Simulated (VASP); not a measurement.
# Mn in VASP: single point with PBEsol

Aim: the single point of Mn with PBEsol.

Program: VASP 6.6.1. These are calculated values, not measurements. Logs are shortened: lines on timing, memory, paths and dates and some standing lists are left out, and cuts for length are marked.

## Step 1: The cell of the first run

The cell holds a slab with vacuum, 2 atoms: a = 5.690 Å, b = 4.023 Å, c = 14.000 Å, α = 90.00°, β = 90.00°, γ = 45.00°.

## Step 2: Single point, PBEsol, collinear spin, antiferromagnetic start

The input, INCAR:

```
SYSTEM = Mn
  PREC = Accurate
  ENCUT = 520
  EDIFF = 1E-6
  ISMEAR = -1
  SIGMA = 0.1
  LREAL = .FALSE.
  LASPH = .TRUE.
  NELM = 150
  ALGO = Normal
  ISIF = 2
  LWAVE = .FALSE.
  LCHARG = .TRUE.
  ISPIN = 2
  MAGMOM = 4.2 -4.2
  LORBIT = 11
  LMAXMIX = 4
  GGA = PS
  LELF = .TRUE.
  LVHAR = .TRUE.
  NBANDS = 24
```

The input, KPOINTS:

```
Automatic mesh
0
G
  8 16 1
  0 0 0
```

The input, POSCAR:

```
Mn
1.0
    5.6900000000      0.0000000000      0.0000000000
    2.8450000000      2.8450000000      0.0000000000
    0.0000000000      0.0000000000     14.0000000000
Mn
2
Direct
    0.0000000000      0.0000000000      0.5000000000
    0.5000000000      0.0000000000      0.5000000000
```

Potentials or basis: VASP PAW PBE potentials, release 64 (Mn_pv).

The run is started by

```
> cat potpaw_PBE.64/Mn_pv/POTCAR > POTCAR
> mpirun -np 1 vasp_std > vasp.out
```

OUTCAR:

```text
SYSTEM = Mn
   PREC = Accurate
   ENCUT = 520
   EDIFF = 1E-6
   ISMEAR = -1
   LREAL = .FALSE.
   LASPH = .TRUE.
   NELM = 150
   ISIF = 2
   ISPIN = 2
   LORBIT = 11
   GGA = PS

 ion  position               nearest neighbor table
   1  0.000  0.000  0.500-   2 2.85   2 2.85   2 2.85   2 2.85
   2  0.500  0.000  0.500-   1 2.85   1 2.85   1 2.85   1 2.85

  LATTYP: Found a simple tetragonal cell.
 ALAT       =     4.0234375850
 C/A-ratio  =     3.4796115770

  Lattice vectors:

 A1 = (   2.8450000000,  -2.8450000000,   0.0000000000)
 A2 = (   2.8450000000,   2.8450000000,   0.0000000000)
 A3 = (   0.0000000000,   0.0000000000,  14.0000000000)

Analysis of symmetry for initial positions (statically):
=====================================================================
 Subroutine PRICEL returns following result:

  LATTYP: Found a simple tetragonal cell.
 ALAT       =     2.8450000000
 C/A-ratio  =     4.9209138840

  Lattice vectors:

 A1 = (   0.0000000000,  -2.8450000000,   0.0000000000)
 A2 = (   2.8450000000,   0.0000000000,   0.0000000000)
 A3 = (   0.0000000000,   0.0000000000,  14.0000000000)

   2 primitive cells build up your supercell.

 Routine SETGRP: Setting up the symmetry group for a
 simple tetragonal supercell.

 Subroutine GETGRP returns: Found 16 space group operations
 (whereof 16 operations were pure point group operations)
 out of a pool of 16 trial point group operations.

The static configuration has the point symmetry D_4h.

Analysis of symmetry for dynamics (positions and initial velocities):
=====================================================================
 Subroutine PRICEL returns following result:

  LATTYP: Found a simple tetragonal cell.
 ALAT       =     2.8450000000
 C/A-ratio  =     4.9209138840

  Lattice vectors:

 A1 = (   0.0000000000,  -2.8450000000,   0.0000000000)
 A2 = (   2.8450000000,   0.0000000000,   0.0000000000)
 A3 = (   0.0000000000,   0.0000000000,  14.0000000000)

   2 primitive cells build up your supercell.

 Routine SETGRP: Setting up the symmetry group for a
 simple tetragonal supercell.

 Subroutine GETGRP returns: Found 16 space group operations
 (whereof 16 operations were pure point group operations)
 out of a pool of 16 trial point group operations.

The dynamic configuration has the point symmetry D_4h.

Analysis of structural, dynamic, and magnetic symmetry:
=====================================================================
 Subroutine PRICEL returns following result:

  LATTYP: Found a simple tetragonal cell.
 ALAT       =     2.8450000000
 C/A-ratio  =     4.9209138840

  Lattice vectors:

 A1 = (   0.0000000000,  -2.8450000000,   0.0000000000)
 A2 = (   2.8450000000,   0.0000000000,   0.0000000000)
 A3 = (   0.0000000000,   0.0000000000,  14.0000000000)

   2 primitive cells build up your supercell.

 Routine SETGRP: Setting up the symmetry group for a
 simple tetragonal supercell.

 Subroutine GETGRP returns: Found 16 space group operations
 (whereof 16 operations were pure point group operations)
 out of a pool of 16 trial point group operations.

The overall configuration has the point symmetry D_4h.

 Subroutine INISYM returns: Found 16 space group operations
 (whereof 16 operations are pure point group operations),
 and found     2 'primitive' translations

----------------------------------------------------------------------------------------

                                     Primitive cell

  volume of cell :     113.3163

  direct lattice vectors                    reciprocal lattice vectors
     0.000000000 -2.845000000  0.000000000     0.000000000 -0.351493849  0.000000000
     2.845000000  0.000000000  0.000000000     0.351493849  0.000000000  0.000000000
     0.000000000  0.000000000 14.000000000     0.000000000  0.000000000  0.071428571

  length of vectors
     2.845000000  2.845000000 14.000000000     0.351493849  0.351493849  0.071428571

  position of ions in fractional coordinates (direct lattice)
     0.000000000  0.000000000  0.500000000

  ion indices of the primitive-cell ions
   primitive index   ion index
                 1           1

----------------------------------------------------------------------------------------

 KPOINTS: Automatic mesh

Automatic generation of k-mesh.
 Grid dimensions read from file:
 generate k-points for:    8   16    1

 Generating k-lattice:

  Cartesian coordinates                     Fractional coordinates (reciprocal lattice)
     0.021968366 -0.021968366  0.000000000     0.125000000  0.000000000  0.000000000
     0.000000000  0.021968366  0.000000000     0.000000000  0.062500000  0.000000000
     0.000000000  0.000000000  0.071428571     0.000000000  0.000000000  1.000000000

  Length of vectors
     0.031067961  0.021968366  0.071428571

  Shift w.r.t. Gamma in fractional coordinates (k-lattice)
     0.000000000  0.000000000  0.000000000

 Subroutine IBZKPT returns following result:
 ===========================================

 Found     25 irreducible k-points:

 Following reciprocal coordinates:
            Coordinates               Weight
  0.000000  0.000000  0.000000      1.000000
  0.125000  0.000000  0.000000      4.000000
  0.250000  0.000000  0.000000      4.000000
  0.375000  0.000000  0.000000      4.000000
  0.500000  0.000000  0.000000      2.000000
  0.000000  0.062500  0.000000      4.000000
[... 16 lines left out ...]
 -0.125000  0.375000  0.000000      4.000000
  0.000000  0.437500  0.000000      4.000000
   k-points           NKPTS =     25   k-points in BZ     NKDIM =     25   number of bands    NBANDS=     24
   number of dos      NEDOS =    301   number of ions     NIONS =      2
   total plane-waves  NPLWV = 136080
   dimension x,y,z NGX =    42 NGY =   30 NGZ =  108
   dimension x,y,z NGXF=    84 NGYF=   60 NGZF=  216
   ions per type =               2
   NGX,Y,Z   is equivalent  to a cutoff of  12.27, 12.40, 12.82 a.u.
   NGXF,Y,Z  is equivalent  to a cutoff of  24.54, 24.79, 25.65 a.u.
 SYSTEM =  Mn
   PREC   = accura    normal or accurate (medium, high low for compatibility)
   ISTART =      0    job   : 0-new  1-cont  2-samecut
   ICHARG =      2    charge: 1-file 2-atom 10-const
   ISPIN  =      2    spin polarized calculation?
   LNONCOLLINEAR =      F non collinear calculations
   LSORBIT =      F    spin-orbit coupling
   LASPH  =      T    aspherical Exc in radial PAW
   ENCUT  =  520.0 eV  38.22 Ry    6.18 a.u.  10.58  7.48 26.03*2*pi/ulx,y,z
   NELM   =    150;   NELMIN=  2; NELMDL= -5     # of ELM steps
   EDIFF  = 0.1E-05   stopping-criterion for ELM
   LREAL  =      F    real-space projection
   EDIFFG = 0.1E-04   stopping-criterion for IOM
   NSW    =      0    number of steps for IOM
   IBRION =     -1    ionic relax: 0-MD 1-quasi-New 2-CG
   NFREE  =      0    steps in history (QN), initial steepest desc. (CG)
   ISIF   =      2    stress and relaxation
   ISYM   =      2    0-nonsym 1-usesym 2-fastsym
   POTIM  = 0.5000    time-step for ionic-motion
   TEBEG  =    0.0;   TEEND  =   0.0 temperature during run
   PSTRESS=    0.0 pullay stress
   NELECT =      26.0000    total number of electrons
   NUPDOWN=      -1.0000    fix difference up-down
   EMIN   =  10.00;   EMAX   =-10.00  energy-range for DOS
   EFERMI =   0.00;   METHOD = LEGACY
   ISMEAR =    -1;   SIGMA  =   0.10  broadening in eV -4-tet -1-fermi 0-gaus
   EFERMI_NEDOS =   21; number of points for ismear=-14 and -15
   IALGO  =     38    algorithm
   IMIX   =      4    mixing-type and parameters
     AMIX     =   0.40;   BMIX     =  1.00
     AMIX_MAG =   1.60;   BMIX_MAG =  1.00
  volume/ion in A,a.u.               =     113.32       764.70
  Fermi-wavevector in a.u.,A,eV,Ry     =   0.795472  1.503225  8.609444  0.632776
  Thomas-Fermi vector in A             =   1.901807
   LORBIT       =     11    0 simple, 1 ext, 2 COOP (PROOUT), +10 PAW based schemes
   GGA     = PS    functional components
   LHFCALC =     F    Hartree Fock is set to
   AEXX    =    0.0000 exact exchange contribution
   IVDW    =     0    specifies the selected vdW correction
   LEPSILON=     F    determine dielectric tensor
   LRPA    =     F    only Hartree local field effects (RPA)
 spin polarized calculation
  energy-cutoff  :      520.00
  volume of cell :      226.63
 maximum number of plane-waves:      6133
   NGX = 21   NGY = 15   NGZ = 53

 number of electron      26.0000000 magnetization       0.0000000

 number of electron      26.0000000 magnetization      -0.0000000

 Free energy of the ion-electron system (eV)
  ---------------------------------------------------
  ext. energy  EPLUGINS =         0.00000000
  ---------------------------------------------------
  free energy    TOTEN  =       -14.30771380 eV

  energy without entropy =      -14.14250676  energy(sigma->0) =      -14.22511028

 E-fermi :  -2.0405     XC(G=0):  -3.0426

 val. band max:       -2.2058259880   @ k =   0.0000   0.4375   0.0000
 cond. band min:      -2.0165237844   @ k =   0.5000   0.0000   0.0000
 fundamental gap:      0.1893022035
 Fermi energy:        -2.0405263695

 spin component 1

 k-point     1 :       0.0000    0.0000    0.0000
  band No.  band energies     occupation
      1     -52.9279      1.00000
      2     -52.5372      1.00000
      3     -52.5372      1.00000
      4     -48.4787      1.00000
      5     -48.3947      1.00000
      6     -48.3947      1.00000
[... 16 lines left out ...]
     23       2.8412      0.00000
     24       5.4516      0.00000

 k-point     2 :       0.1250    0.0000    0.0000
  band No.  band energies     occupation
      1     -52.9279      1.00000
      2     -52.5373      1.00000
      3     -52.5372      1.00000
      4     -48.4787      1.00000
      5     -48.3950      1.00000
      6     -48.3948      1.00000
[... 16 lines left out ...]
     23       2.9726      0.00000
     24       5.6598      0.00000
[... 565 lines left out ...]
     23       4.6796      0.00000
     24       4.7895      0.00000

 k-point    24 :       0.0000    0.4375    0.0000
  band No.  band energies     occupation
      1     -52.9278      1.00000
      2     -52.5383      1.00000
      3     -52.5383      1.00000
      4     -48.4786      1.00000
      5     -48.3959      1.00000
      6     -48.3958      1.00000
[... 16 lines left out ...]
     23       4.4976      0.00000
     24       4.6611      0.00000

 [... further k-points ...]

 spin component 2

 k-point     1 :       0.0000    0.0000    0.0000
  band No.  band energies     occupation
      1     -52.9279      1.00000
      2     -52.5372      1.00000
      3     -52.5372      1.00000
      4     -48.4787      1.00000
      5     -48.3947      1.00000
      6     -48.3947      1.00000
[... 16 lines left out ...]
     23       2.8412      0.00000
     24       5.4516      0.00000

 k-point     2 :       0.1250    0.0000    0.0000
  band No.  band energies     occupation
      1     -52.9279      1.00000
      2     -52.5373      1.00000
      3     -52.5372      1.00000
      4     -48.4787      1.00000
      5     -48.3950      1.00000
      6     -48.3948      1.00000
[... 16 lines left out ...]
     23       2.9726      0.00000
     24       5.6598      0.00000
[... 565 lines left out ...]
     23       4.6796      0.00000
     24       4.7895      0.00000

 k-point    24 :       0.0000    0.4375    0.0000
  band No.  band energies     occupation
      1     -52.9278      1.00000
      2     -52.5383      1.00000
      3     -52.5383      1.00000
      4     -48.4786      1.00000
      5     -48.3959      1.00000
      6     -48.3958      1.00000
[... 16 lines left out ...]
     23       4.4976      0.00000
     24       4.6611      0.00000

 [... further k-points ...]

------------------------ aborting loop because EDIFF is reached ----------------------------------------

  FORCE on cell =-STRESS in cart. coord.  units (eV):
  Direction    XX          YY          ZZ          XY          YZ          ZX
  --------------------------------------------------------------------------------------
  -------------------------------------------------------------------------------------
  Total       -4.0804716     -4.0804716     -0.0081774      0.0000000      0.0000000      0.0000000
  in kB      -28.8468481    -28.8468481     -0.0578104      0.0000000      0.0000000      0.0000000
  external PRESSURE =     -19.2505022 kB  Pullay stress =       0.0000000 kB

 VOLUME and BASIS-vectors are now :
 -----------------------------------------------------------------------------
  energy-cutoff  :      520.00
  volume of cell :      226.63
      direct lattice vectors                 reciprocal lattice vectors
     5.690000000  0.000000000  0.000000000     0.175746924 -0.175746924  0.000000000
     2.845000000  2.845000000  0.000000000     0.000000000  0.351493849  0.000000000
     0.000000000  0.000000000 14.000000000     0.000000000  0.000000000  0.071428571

 POSITION                                       TOTAL-FORCE (eV/Angst)
 -----------------------------------------------------------------------------------
      0.00000      0.00000      7.00000         0.000000      0.000000     -0.000000
      2.84500      0.00000      7.00000        -0.000000     -0.000000      0.000000
 -----------------------------------------------------------------------------------
    total drift:                                0.000000      0.000000      0.000000

  FREE ENERGIE OF THE ION-ELECTRON SYSTEM (eV)
  ---------------------------------------------------
  free  energy   TOTEN  =       -14.3077137969 eV

  energy  without entropy=      -14.1425067561  energy(sigma->0) =      -14.22511028

 total charge

# of ion       s       p       d       tot
------------------------------------------
    1        0.353   6.101   4.856  11.310
    2        0.353   6.101   4.856  11.310
--------------------------------------------------
tot          0.706  12.202   9.712  22.620

 magnetization (x)

# of ion       s       p       d       tot
------------------------------------------
    1        0.094   0.026   3.983   4.103
    2       -0.094  -0.026  -3.983  -4.103
--------------------------------------------------
tot          0.000   0.000   0.000   0.000
```

Run time: 6.7 min. Hardware: 1 thread of Intel Xeon Platinum 8488C (Sapphire Rapids), shared host; peak memory 0.54 GiB.

Results:

| Item | Value |
| --- | --- |
| Free energy | -14.3077 eV |
| Band gap on the k mesh | zero (filled and empty bands overlap) |
| Net moment | 0.00 μB per cell |
| Site moments | Mn +4.10, -4.10 μB |
| Valence electrons inside the program's atomic spheres | Mn 11.31 |

Caveat: there is no dipole correction, which matters where the two faces differ; the antiferromagnetic order is the one typed at the start, and another may lie lower; the PAW data sets were made with another functional, which shifts forces and pressure a little.

The gap in the log of VASP goes by the Fermi energy; the results here count the filled bands.